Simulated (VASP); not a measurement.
Consider the following.

```
Rh
1.0
    0.00000     1.91154     1.91154
    1.88287     0.00000     1.91154
    1.88287     1.91154     0.00000
Rh
1
Direct
  0.00000   0.00000   0.00000
```

All values below come from PBE GGA, VASP's PBE PAW potentials (set 64) (plane waves; VASP). Numerical set-up: 480 eV cut-off, 16×16×16 Γ-centred mesh, first-order Methfessel-Paxton smearing of 0.10 eV, potentials Rh_pv.

Problem. What does the run give for the energy per atom (σ→0), pressure, band gap (on the k-mesh) with the smallest direct gap where there is one?

Solution. 
```json
{
  "band gap (on the k-mesh)": "none (metal, semimetal or under 0.01 eV)",
  "energy per atom (σ→0)": "-699.6 kJ/mol-atom",
  "pressure": "5.68 GPa"
}
```

The absolute energy has meaning only against runs of the same code, potentials and settings.

The compound is Rh in the fcc structure. This cell was strained or had an atom moved on purpose.
